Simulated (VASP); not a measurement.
# HfHSeS in VASP: further runs

The runs below take HfHSeS through single point, with PBE+D3(BJ).

Program: VASP 6.6.1. These are calculated values, not measurements. Logs are shortened: lines on timing, memory, paths and dates and some standing lists are left out, and cuts for length are marked.

**1. The cell of the first run**

The cell holds a slab with vacuum, 4 atoms: a = 3.675 Å, b = 3.675 Å, c = 20.036 Å, α = 90.00°, β = 90.00°, γ = 120.00°.

The cell was built by a generator and needn't be a form met in nature.

**2. Single point, PBE+D3(BJ), collinear spin, typed start (H held 3.00 Å above the top plane over (0/6, 0/6) of the surface cell)**

The input, INCAR:

```
PREC     = Accurate       # precision mode
ENCUT    = 520            # plane-wave cutoff, eV
EDIFF    = 1E-6           # SCF threshold, eV
ISMEAR   = 0              # smearing method
SIGMA    = 0.05           # smearing width, eV
LREAL    = F              # projectors in reciprocal space
LASPH    = T              # aspherical terms in the spheres
NELM     = 150            # most SCF steps
ALGO     = Fast           # electronic algorithm
ISIF     = 2              # what is computed and relaxed
LWAVE    = F              # write WAVECAR
LCHARG   = F              # write CHGCAR
ISPIN    = 2              # spin polarisation
MAGMOM   = 0 0 0 1        # initial moments
LORBIT   = 11             # projections on sites
LMAXMIX  = 4              # l up to which the mixer works
LDIPOL   = T            
IDIPOL   = 3            
DIPOL    = 0.5 0.5 0.333
GGA      = PE             # functional
IVDW     = 12             # dispersion correction
NBANDS   = 24             # bands
```

The input, KPOINTS:

```
regular mesh
0
Gamma
  9 9 1
```

The input, POSCAR:

```
HfHSeS
1.0
    3.6754652049      0.0000000000      0.0000000000
   -1.8377326025      3.1830462382      0.0000000000
    0.0000000000      0.0000000000     20.0358552309
Hf S Se H
1 1 1 1
Direct
    0.0000000000      0.0000000000      0.2812299156
    0.3333333333      0.6666666667      0.3511632096
    0.6666666667      0.3333333333      0.1996420893
    0.3333333333      0.6666666667      0.5008947767
```

Potentials or basis: VASP PAW PBE potentials, release 64 (Hf_pv, S, Se, H).

Launch:

```bash
cat potpaw_PBE.64/Hf_pv/POTCAR potpaw_PBE.64/S/POTCAR potpaw_PBE.64/Se/POTCAR potpaw_PBE.64/H/POTCAR > POTCAR
mpirun -np 1 vasp_std > vasp.out
```

OUTCAR:

```text
PREC = Accurate
   ENCUT = 520
   EDIFF = 1E-6
   ISMEAR = 0
   LREAL = F
   LASPH = T
   NELM = 150
   ISIF = 2
   ISPIN = 2
   LORBIT = 11
   GGA = PE
   IVDW = 12
 IVDW          = 12

 ion  position               nearest neighbor table
   1  0.000  0.000  0.281-   2 2.54   2 2.54   2 2.54   3 2.68   3 2.68   3 2.68
   2  0.333  0.667  0.351-   1 2.54   1 2.54   1 2.54
   3  0.667  0.333  0.200-   1 2.68   1 2.68   1 2.68
   4  0.333  0.667  0.501-

  LATTYP: Found a hexagonal cell.
 ALAT       =     3.6754652049
 C/A-ratio  =     5.4512433431

  Lattice vectors:

 A1 = (   3.6754652049,   0.0000000000,   0.0000000000)
 A2 = (  -1.8377326025,   3.1830462382,   0.0000000000)
 A3 = (   0.0000000000,   0.0000000000,  20.0358552309)

Analysis of symmetry for initial positions (statically):
=====================================================================
 Subroutine PRICEL returns:
 Original cell was already a primitive cell.

 Routine SETGRP: Setting up the symmetry group for a
 hexagonal supercell.

 Subroutine GETGRP returns: Found  6 space group operations
 (whereof  6 operations were pure point group operations)
 out of a pool of 24 trial point group operations.

The static configuration has the point symmetry C_3v.

Analysis of symmetry for dynamics (positions and initial velocities):
=====================================================================
 Subroutine PRICEL returns:
 Original cell was already a primitive cell.

 Routine SETGRP: Setting up the symmetry group for a
 hexagonal supercell.

 Subroutine GETGRP returns: Found  6 space group operations
 (whereof  6 operations were pure point group operations)
 out of a pool of 24 trial point group operations.

The dynamic configuration has the point symmetry C_3v.

Analysis of structural, dynamic, and magnetic symmetry:
=====================================================================
 Subroutine PRICEL returns:
 Original cell was already a primitive cell.

 Routine SETGRP: Setting up the symmetry group for a
 hexagonal supercell.

 Subroutine GETGRP returns: Found  6 space group operations
 (whereof  6 operations were pure point group operations)
 out of a pool of 24 trial point group operations.

The overall configuration has the point symmetry C_3v.

 Subroutine INISYM returns: Found  6 space group operations
 (whereof  6 operations are pure point group operations),
 and found     1 'primitive' translations

----------------------------------------------------------------------------------------

                                     Primitive cell

  volume of cell :     234.4030

  direct lattice vectors                    reciprocal lattice vectors
     3.675465205  0.000000000  0.000000000     0.272074403  0.157082230  0.000000000
    -1.837732603  3.183046238  0.000000000     0.000000000  0.314164459  0.000000000
     0.000000000  0.000000000 20.035855231     0.000000000  0.000000000  0.049910522

  length of vectors
     3.675465205  3.675465205 20.035855231     0.314164459  0.314164459  0.049910522

  position of ions in fractional coordinates (direct lattice)
     0.000000000  0.000000000  0.281229916
     0.333333333  0.666666667  0.351163210
     0.666666667  0.333333333  0.199642089
     0.333333333  0.666666667  0.500894777

  ion indices of the primitive-cell ions
   primitive index   ion index
                 1           1
                 2           2
                 3           3
                 4           4

----------------------------------------------------------------------------------------

 KPOINTS: regular mesh

Automatic generation of k-mesh.
 Grid dimensions read from file:
 generate k-points for:    9    9    1

 Generating k-lattice:

  Cartesian coordinates                     Fractional coordinates (reciprocal lattice)
[... 25 lines left out ...]
  0.444444  0.111111  0.000000      6.000000
  0.222222  0.222222  0.000000      6.000000
  0.333333  0.222222  0.000000     12.000000
  0.333333  0.333333  0.000000      2.000000
   k-points           NKPTS =     12   k-points in BZ     NKDIM =     12   number of bands    NBANDS=     24
   number of dos      NEDOS =    301   number of ions     NIONS =      4
   total plane-waves  NPLWV = 117600
   dimension x,y,z NGX =    28 NGY =   28 NGZ =  150
   dimension x,y,z NGXF=    56 NGYF=   56 NGZF=  300
   ions per type =               1   1   1   1
   NGX,Y,Z   is equivalent  to a cutoff of  12.66, 12.66, 12.45 a.u.
   NGXF,Y,Z  is equivalent  to a cutoff of  25.33, 25.33, 24.89 a.u.
 SYSTEM =  unknown system
   PREC   = accura    normal or accurate (medium, high low for compatibility)
   ISTART =      0    job   : 0-new  1-cont  2-samecut
   ICHARG =      2    charge: 1-file 2-atom 10-const
   ISPIN  =      2    spin polarized calculation?
   LNONCOLLINEAR =      F non collinear calculations
   LSORBIT =      F    spin-orbit coupling
   LASPH  =      T    aspherical Exc in radial PAW
   ENCUT  =  520.0 eV  38.22 Ry    6.18 a.u.   6.83  6.83 37.25*2*pi/ulx,y,z
   NELM   =    150;   NELMIN=  2; NELMDL= -5     # of ELM steps
   EDIFF  = 0.1E-05   stopping-criterion for ELM
   LREAL  =      F    real-space projection
   EDIFFG = 0.1E-04   stopping-criterion for IOM
   NSW    =      0    number of steps for IOM
   IBRION =     -1    ionic relax: 0-MD 1-quasi-New 2-CG
   NFREE  =      0    steps in history (QN), initial steepest desc. (CG)
   ISIF   =      2    stress and relaxation
   ISYM   =      2    0-nonsym 1-usesym 2-fastsym
   POTIM  = 0.5000    time-step for ionic-motion
   TEBEG  =    0.0;   TEEND  =   0.0 temperature during run
   PSTRESS=    0.0 pullay stress
   NELECT =      23.0000    total number of electrons
   NUPDOWN=      -1.0000    fix difference up-down
   EMIN   =  10.00;   EMAX   =-10.00  energy-range for DOS
   EFERMI =   0.00;   METHOD = LEGACY
   ISMEAR =     0;   SIGMA  =   0.05  broadening in eV -4-tet -1-fermi 0-gaus
   EFERMI_NEDOS =   21; number of points for ismear=-14 and -15
   IALGO  =     68    algorithm
   IMIX   =      4    mixing-type and parameters
     AMIX     =   0.40;   BMIX     =  1.00
     AMIX_MAG =   1.60;   BMIX_MAG =  1.00
  volume/ion in A,a.u.               =      58.60       395.46
  Fermi-wavevector in a.u.,A,eV,Ry     =   0.755086  1.426906  7.757427  0.570155
  Thomas-Fermi vector in A             =   1.852900
   LORBIT       =     11    0 simple, 1 ext, 2 COOP (PROOUT), +10 PAW based schemes
   GGA     = PE    functional components
   LHFCALC =     F    Hartree Fock is set to
   AEXX    =    0.0000 exact exchange contribution
   IVDW    =    12    specifies the selected vdW correction
   LEPSILON=     F    determine dielectric tensor
   LRPA    =     F    only Hartree local field effects (RPA)
 spin polarized calculation
 RMM-DIIS sequential band-by-band and
 Gauss-broadening in eV      SIGMA  =   0.05
  energy-cutoff  :      520.00
  volume of cell :      234.40
 maximum number of plane-waves:      6340
 NGX is ok and might be reduce to    28
   NGX = 13   NGY = 13   NGZ = 75

 dipolmoment           0.000000      0.000000     -0.000299 electrons x Angstroem

 number of electron      22.9999999 magnetization       1.0000000

 dipolmoment           0.000000      0.000000      0.001864 electrons x Angstroem

 Free energy of the ion-electron system (eV)
  ---------------------------------------------------
  ext. energy  EPLUGINS =         0.00000000
  ---------------------------------------------------
  free energy    TOTEN  =       -23.05328777 eV

  energy without entropy =      -23.05328777  energy(sigma->0) =      -23.05328777

 E-fermi :  -2.6512     XC(G=0):  -3.7323

 val. band max:       -2.8962366507   @ k =   0.0000   0.0000   0.0000
 cond. band min:      -2.1510365730   @ k =   0.4444   0.0000   0.0000
 fundamental gap:      0.7452000777
 Fermi energy:        -2.6511912380

 spin component 1

 k-point     1 :       0.0000    0.0000    0.0000
  band No.  band energies     occupation
      1     -34.0131      1.00000
      2     -33.9270      1.00000
      3     -33.9270      1.00000
      4     -16.1808      1.00000
      5     -14.9592      1.00000
      6      -7.4567      1.00000
[... 301 lines left out ...]
     22       5.8025      0.00000
     23       6.4356      0.00000
 Fermi energy:        -2.6511912380

 spin component 2

 k-point     1 :       0.0000    0.0000    0.0000
  band No.  band energies     occupation
      1     -34.0080      1.00000
      2     -33.9218      1.00000
      3     -33.9218      1.00000
      4     -16.1746      1.00000
      5     -14.9547      1.00000
      6      -7.4094      1.00000
[... 301 lines left out ...]
     22       6.6854      0.00000
     23       6.7120      0.00000
 [bands above 23 left out]

------------------------ aborting loop because EDIFF is reached ----------------------------------------

 vacuum level on the upper side and lower side of the slab       (xc-potential included)        -0.074        -0.129

 Edisp (eV)   -0.76985

 E8    (eV) :    -0.3532

  FORCE on cell =-STRESS in cart. coord.  units (eV):
  Direction    XX          YY          ZZ          XY          YZ          ZX
  --------------------------------------------------------------------------------------
  -------------------------------------------------------------------------------------
  Total      -0.23680    -0.23680    -0.21711     0.00000     0.00000     0.00000
  in kB      -1.61857    -1.61857    -1.48399     0.00000     0.00000     0.00000
  external pressure =       -1.57 kB  Pullay stress =        0.00 kB

 VOLUME and BASIS-vectors are now :
 -----------------------------------------------------------------------------
  energy-cutoff  :      520.00
  volume of cell :      234.40
      direct lattice vectors                 reciprocal lattice vectors
     3.675465205  0.000000000  0.000000000     0.272074403  0.157082230  0.000000000
    -1.837732603  3.183046238  0.000000000     0.000000000  0.314164459  0.000000000
     0.000000000  0.000000000 20.035855231     0.000000000  0.000000000  0.049910522

 POSITION                                       TOTAL-FORCE (eV/Angst)
 -----------------------------------------------------------------------------------
      0.00000      0.00000      5.63468        -0.000000     -0.000000      0.007258
     -0.00000      2.12203      7.03586        -0.000000      0.000000     -0.056231
      1.83773      1.06102      4.00000         0.000000     -0.000000      0.053965
     -0.00000      2.12203     10.03586        -0.000000     -0.000000     -0.004992
 -----------------------------------------------------------------------------------
    total drift:                               -0.000000     -0.000000     -0.000077

  FREE ENERGIE OF THE ION-ELECTRON SYSTEM (eV)
  ---------------------------------------------------
  free  energy   TOTEN  =       -23.8231354221 eV

  energy  without entropy=      -23.8231354221  energy(sigma->0) =      -23.82313542

 vacuum level on the upper side and lower side of the slab         2.885         2.799

 total charge

# of ion       s       p       d       tot
------------------------------------------
    1        0.309   6.498   1.432   8.239
    2        1.340   2.431   0.000   3.771
    3        1.462   2.411   0.030   3.904
    4        0.381   0.000   0.000   0.381
--------------------------------------------------
tot          3.492  11.340   1.462  16.294

 magnetization (x)

# of ion       s       p       d       tot
------------------------------------------
    1        0.000   0.001   0.008   0.009
    2        0.003   0.002   0.000   0.004
    3        0.000   0.002   0.000   0.003
    4        0.378   0.000   0.000   0.378
--------------------------------------------------
tot          0.381   0.005   0.009   0.394
```

It took 3.7 min on 1 thread of Intel Xeon Platinum 8488C (Sapphire Rapids), shared host; peak memory 0.5 GiB.

What came out:

| Item | Value |
| --- | --- |
| Free energy | -23.8231 eV |
| Largest force | 0.056 eV/Å |
| Band gap on the k mesh | 0.75 eV, indirect (least direct gap 1.61 eV) |
| Net moment | 1.00 μB per cell |
| Site moments | Hf +0.01; S +0.00; Se +0.00; H +0.38 μB |
| Valence electrons inside the program's atomic spheres | Hf 8.24; S 3.77; Se 3.90; H 0.38 |
| Dispersion energy per atom | -0.192 eV |

Forces in eV/Å, atoms in the order of the input:
```
Hf   0.000  0.000  0.007
S    0.000  0.000 -0.056
Se   0.000  0.000  0.054
H    0.000  0.000 -0.005
```

Levels at points of the mesh, in eV from the valence-band top:
Spin up:
| k point | band 9 | band 10 | band 11 | band 12 | band 13 | band 14 | band 15 | band 16 |
| --- | --- | --- | --- | --- | --- | --- | --- | --- |
| (0.00, 0.00, 0.00) | -2.46 | -1.12 | 0.00 | 0.00 | 1.61 | 1.61 | 2.22 | 4.70 |
Spin down:
```tsv
k point	band 8	band 9	band 10	band 11	band 12	band 13	band 14	band 15
(0.00, 0.00, 0.00)	-2.85	-1.33	0.00	0.00	1.61	1.61	2.06	3.14
```

Caveat: spin-orbit coupling is left out, which moves the levels of the heavy elements.

**3. Single point, PBE+D3(BJ), collinear spin, typed start (H held 3.00 Å above the top plane over (2/6, 1/6) of the surface cell)**

The input, INCAR:

```
ALGO = Normal
DIPOL = 0.5 0.5 0.333
EDIFF = 1E-6
ENCUT = 520
GGA = PE
IDIPOL = 3
ISIF = 2
ISMEAR = 0
ISPIN = 2
IVDW = 12
LASPH = T
LCHARG = F
LDIPOL = T
LMAXMIX = 4
LORBIT = 11
LREAL = F
LWAVE = F
MAGMOM = 0 0 0 1
NBANDS = 24
NELM = 150
PREC = Accurate
SIGMA = 0.05
```

The input, KPOINTS:

```
k-points
0
Gamma
  9 9 1
```

Changes to POSCAR since step 2:

```diff
@@ -11,2 +11,2 @@
     0.6666666667      0.3333333333      0.1996420893
-    0.3333333333      0.6666666667      0.5008947767
+    0.6666666667      0.8333333333      0.5008947767
```

Potentials or basis: VASP PAW PBE potentials, release 64 (Hf_pv, S, Se, H).

Launch:

```bash
cat potpaw_PBE.64/Hf_pv/POTCAR potpaw_PBE.64/S/POTCAR potpaw_PBE.64/Se/POTCAR potpaw_PBE.64/H/POTCAR > POTCAR
mpirun -np 1 vasp_std > vasp.out
```

It took 5.2 min on 1 thread of Intel Xeon Platinum 8488C (Sapphire Rapids), shared host; peak memory 0.59 GiB.

The run converged. Its results:

* Free energy: -23.8273 eV
* Largest force: 0.051 eV/Å
* Band gap on the k mesh: 0.75 eV, indirect (least direct gap 1.61 eV)
* Net moment: 1.00 μB per cell
* Site moments: Hf +0.01; S +0.00; Se +0.00; H +0.38 μB
* Valence electrons inside the program's atomic spheres: Hf 8.24; S 3.77; Se 3.90; H 0.38
* Dispersion energy per atom: -0.193 eV

Forces on the atoms (eV/Å):
```
Hf   0.001  0.000  0.013
S   -0.005 -0.003 -0.050
Se  -0.001 -0.001  0.051
H    0.006  0.003 -0.014
```

Levels at points of the mesh, in eV from the valence-band top:
Spin up:
```
           k point  band 10  band 11  band 12  band 13  band 14  band 15
(0.00, 0.00, 0.00)    -1.15     0.00     0.00     1.61     1.61     2.21
```
Spin down:
| k point | band 7 | band 8 | band 9 | band 10 | band 11 | band 12 | band 13 | band 14 | band 15 | band 16 |
| --- | --- | --- | --- | --- | --- | --- | --- | --- | --- | --- |
| (0.00, 0.00, 0.00) | -2.85 | -2.85 | -1.32 | 0.00 | 0.00 | 1.61 | 1.61 | 2.11 | 3.31 | 4.82 |

Caveat: spin-orbit coupling is left out, which moves the levels of the heavy elements.
